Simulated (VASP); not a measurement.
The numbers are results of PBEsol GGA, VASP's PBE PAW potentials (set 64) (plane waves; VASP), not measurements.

Input for VASP

INCAR:
```
LCHARG = F
SYSTEM = Be
LASPH = T   # aspherical one-centre terms
PREC = Accurate
NSW = 40
ALGO = Normal   # blocked Davidson
ISIF = 3   # ions, shape and volume
PSTRESS = 200
LREAL = F   # projection in real space or not
GGA = PS   # PBEsol
LWAVE = F
EDIFF = 1E-6
IBRION = 2
EDIFFG = -0.02   # ionic stop
NELM = 100   # most electronic steps
SIGMA = 0.1   # width (eV)
ENCUT = 500
ISMEAR = 1
```

File KPOINTS:
```
Automatic
0
gamma
 19 19 11
0 0 0
```

### POSCAR
```
Be
1.0
  1.0790993843  -1.8690547694   0.0000000000
  1.0790993843   1.8690547694   0.0000000000
  0.0000000000   0.0000000000   3.4234637946
Be
2
Cart
  1.0790993843   0.6230195025   0.8558659486
  1.0790993843  -0.6230195025   2.5675978459
```

POTCAR, in this order: Be (PBE.64 set). Program: vasp_std.

Q: What does the run give for the energy per atom (σ→0), pressure, band gap (on the k-mesh)?

A: 
- energy per atom (σ→0): -3.947 eV/atom
- band gap (on the k-mesh): none (metal, semimetal or under 0.01 eV)
- pressure: 19.80 GPa

### OSZICAR
```
...
DAV:   3    -0.793697960904E+01   -0.26430E-01   -0.26430E-01  3822   0.432E+00
DAV:   4    -0.793701033502E+01   -0.30726E-04   -0.30727E-04  4146   0.114E-01
DAV:   5    -0.793701043351E+01   -0.98489E-07   -0.97149E-07  3762   0.195E-03    0.142E+00
DAV:   6    -0.790557391039E+01    0.31437E-01   -0.46366E-03  3144   0.110E+00    0.869E-01
DAV:   7    -0.789342849882E+01    0.12145E-01   -0.55676E-03  3096   0.108E+00    0.216E-02
DAV:   8    -0.789342132875E+01    0.71701E-05   -0.15329E-05  4518   0.411E-02    0.976E-03
DAV:   9    -0.789342211967E+01   -0.79092E-06   -0.64270E-07  3144   0.709E-03
   1 F= -.61695755E+01 E0= -.61695646E+01  d E =-.616958E+01
```

The compound is Be in the hcp structure. It was relaxed first under an external pressure of 20 GPa.
